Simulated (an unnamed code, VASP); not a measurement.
# Ni (Ni wire along [100], 16 atoms a period): VASP beside the unnamed code, part 3 of 3

Aim: how closely do two programs agree when they are given the same cell, functional and k mesh? Of the first pair: The structure shown is the start of the unnamed-code relaxation below; VASP solves that cell, so the two are compared at the walk's first step.

VASP 6.6.1 and the unnamed code.

So far. Step 4 (Comparison): The forces differ by 6.9 meV/Å r.m.s., which is 1.7 % of the r.m.s. force of 0.409 eV/Å (both taken over all components). Moments aren't recorded for both runs of this pair, so they may hold unlike magnetic states. Step 5 (unnamed code: relaxation, PBE): This is the run of step 2 again, met here at its other cell.

### 6. VASP: single point, PBE, cell relaxed in part, pair 2

Level of this step: PBE, spin-polarised from a ferromagnetic start; plane waves and PAW (Ni) (VASP).

The same cell, functional, mesh and smearing now go to VASP, with its own data sets.

INCAR

```
SYSTEM = Ni
PREC = Accurate
ENCUT = 600
EDIFF = 1E-06
NELM = 200
ISMEAR = -1
SIGMA = 0.05
LREAL = .FALSE.
ALGO = Normal
GGA = PE
NBANDS = 114
ISPIN = 2
MAGMOM = 0.8 0.77 0.74 0.71 0.74 0.73 0.72 0.74 0.68 0.76 0.7 0.76 0.79 0.75 0.74 0.74
LASPH = .TRUE.
LMAXMIX = 4
LORBIT = 11
LWAVE = .FALSE.
LCHARG = .FALSE.
ISIF = 2
GGA_COMPAT = .FALSE.
```

POSCAR

```
Ni
1.0
   13.8400000000      0.0000000000      0.0000000000
    0.0000000000     12.0800000000      0.0000000000
    0.0000000000      0.0000000000      2.4238224731
Ni
16
Direct
    0.2155641833      0.4068876175      0.0000000000
    0.3223963681      0.2494921109      0.0000000000
    0.3045147784      0.5780912625      0.0000000000
    0.5207825338      0.4166980248      0.0000000000
    0.5129576954      0.7553624667      0.0000000000
    0.6272494765      0.2524635395      0.0000000000
    0.6189102239      0.5899754671      0.0000000000
    0.8284469941      0.4339618747      0.0000000000
    0.3660621897      0.4145127970      0.5000000000
    0.3612066954      0.7402003599      0.5000000000
    0.4743911938      0.2461418687      0.5000000000
    0.4630928607      0.5837414942      0.5000000000
    0.6761112978      0.4230144561      0.5000000000
    0.6647703229      0.7552876626      0.5000000000
    0.7800712487      0.2674206037      0.5000000000
    0.7721424574      0.5953576661      0.5000000000
```

KPOINTS

```
Automatic mesh
0
Gamma
1 1 23
0 0 0
```

Potentials, in the order of the species: Ni (PBE family, release 64).

Started as:

```
> export OMP_NUM_THREADS=3
> mpirun -np 1 vasp_std
```

Output:

```text
[... set-up lines as in an earlier step ...]
 entering main loop
       N       E                     dE             d eps       ncg     rms          rms(c)
DAV:   1     0.129679936341E+04    0.12968E+04   -0.74832E+04  5480   0.178E+03
DAV:   2     0.436415819904E+02   -0.12532E+04   -0.11809E+04  5472   0.366E+02
DAV:   3    -0.857860670580E+02   -0.12943E+03   -0.11146E+03  5604   0.155E+02
DAV:   4    -0.908061690250E+02   -0.50201E+01   -0.49483E+01  5984   0.338E+01
[...]
DAV:  48    -0.771879247822E+02   -0.54696E-05   -0.66239E-07  3816   0.625E-03    0.545E-03
DAV:  49    -0.771879271409E+02   -0.23586E-05   -0.48290E-07  3588   0.570E-03    0.270E-03
DAV:  50    -0.771879277928E+02   -0.65191E-06   -0.26018E-07  3540   0.309E-03
   1 F= -.77187928E+02 E0= -.77046959E+02  d E =-.281937E+00  mag=    11.0604
```

From OUTCAR (step 6):

```text
  Total       -0.1399672     -0.1165778      0.0139444      0.0205433      0.0000000      0.0000000
  in kB       -0.5533922     -0.4609170      0.0551325      0.0812226      0.0000000      0.0000000
  external PRESSURE =      -0.3197255 kB  Pullay stress =       0.0000000 kB

 POSITION                                       TOTAL-FORCE (eV/Angst)
 -----------------------------------------------------------------------------------
      2.98341      4.91520      0.00000        -0.000664     -0.001339      0.000000
      4.46197      3.01386      0.00000        -0.008147     -0.002902      0.000000
      4.21448      6.98334      0.00000        -0.004430     -0.006114      0.000000
      7.20763      5.03371      0.00000         0.001400     -0.006945      0.000000
      7.09933      9.12478      0.00000        -0.001145      0.002325      0.000000
      8.68113      3.04976      0.00000        -0.002185     -0.002785      0.000000
      8.56572      7.12690      0.00000        -0.008564     -0.006549      0.000000
     11.46571      5.24226      0.00000         0.003763     -0.001570      0.000000
      5.06630      5.00731      1.21191         0.008787      0.003986      0.000000
      4.99910      8.94162      1.21191        -0.005526      0.007195      0.000000
      6.56557      2.97339      1.21191         0.004978      0.002388      0.000000
      6.40921      7.05160      1.21191        -0.005027      0.005868      0.000000
      9.35738      5.11001      1.21191         0.003529     -0.001307      0.000000
      9.20042      9.12387      1.21191         0.009403     -0.000396      0.000000
     10.79619      3.23044      1.21191         0.001237     -0.002813      0.000000
     10.68645      7.19192      1.21191         0.002592      0.010958      0.000000
 -----------------------------------------------------------------------------------
    total drift:                               -0.001398      0.000194      0.000001

  FREE ENERGIE OF THE ION-ELECTRON SYSTEM (eV)
  ---------------------------------------------------
  free  energy   TOTEN  =       -77.1879277928 eV

  energy  without entropy=      -76.9059908911  energy(sigma->0) =      -77.04695934

 magnetization (x)
# of ion       s       p       d       tot
------------------------------------------
    1       -0.000  -0.013   0.780   0.767
    2       -0.002  -0.017   0.755   0.737
    3       -0.005  -0.024   0.734   0.705
    4       -0.007  -0.025   0.702   0.671
    5       -0.005  -0.024   0.726   0.698
    6       -0.005  -0.025   0.716   0.686
    7       -0.007  -0.025   0.706   0.673
    8       -0.003  -0.024   0.728   0.701
    9       -0.008  -0.024   0.667   0.635
   10       -0.003  -0.020   0.752   0.729
   11       -0.006  -0.025   0.695   0.664
   12       -0.007  -0.025   0.741   0.709
   13       -0.008  -0.027   0.773   0.737
[...]
--------------------------------------------------
tot         -0.073  -0.353  11.674  11.248

[... 1 part as in an earlier step ...]

[... 2 further parts left out ...]
[key lines of the parts left out:]
E-fermi :   1.4802
```

### 7. Comparison

What differs besides the data sets and the points named for the pairs above, as far as they apply: the data sets hold 288 valence electrons in the unnamed code (on its default PAW (the set named soft_2) files) and 160 in VASP; the cutoff is 420 eV in the unnamed code and 600 eV in VASP; the unnamed code's pressure holds a Pulay correction, VASP's none; site moments are counted in spheres of each program's own size. Total energies have different zeros and are not compared.

Both answers:

| quantity | unnamed code | VASP | difference |
| --- | --- | --- | --- |
| pressure (GPa) | -0.02 | -0.03 | +0.01 |
| total moment (μB) | 11.24 | 11.06 | +0.18 |
| moment on Ni1 (μB) | 0.80 | 0.77 | +0.03 |
| moment on Ni2 (μB) | 0.77 | 0.74 | +0.03 |
| moment on Ni13 (μB) | 0.79 | 0.74 | +0.05 |
| moment on Ni10 (μB) | 0.77 | 0.73 | +0.04 |
| moment on Ni14 (μB) | 0.75 | 0.72 | +0.03 |
| moment on Ni15 (μB) | 0.74 | 0.71 | +0.03 |
| moment on Ni12 (μB) | 0.76 | 0.71 | +0.05 |
| moment on Ni3 (μB) | 0.74 | 0.70 | +0.04 |

The largest component of a force difference here is 10 meV/Å.

### 8. Outcome

| Quantity | Value |
| --- | --- |
| r.m.s. force difference (single point, PBE, start cell, pair 1) | 1.7 % of the r.m.s. force |
| difference in total moment (single point, PBE, cell relaxed in part, pair 2) | 0.18 μB |

**Reading.** The r.m.s. force difference is 1.7 % of the r.m.s. force (single point, PBE, start cell, pair 1), within the 3 % picked in this series as the mark of a large difference. The data sets hold unlike numbers of valence electrons (288 in the unnamed code and 160 in VASP), so part of the differences may come from the potentials. Such differences can come from data sets, numerical settings and the points named under the comparisons, not from the functional's error against experiment.

[Lines on the potential files, build, host, timing and source positions are cut from VASP's logs without a mark.]

[Logs are printed without paths, hosts, clocks, repeated set-up lines and the standing remarks that a program may print on its own settings, such as how far it seeks lower states.]

[Hosts, paths, dates, database ids (printed as entryN), source tags and the programs' standing remarks are cut or masked in the printed files.]

[VASP runs that did not converge can be left out without a line of their own.]
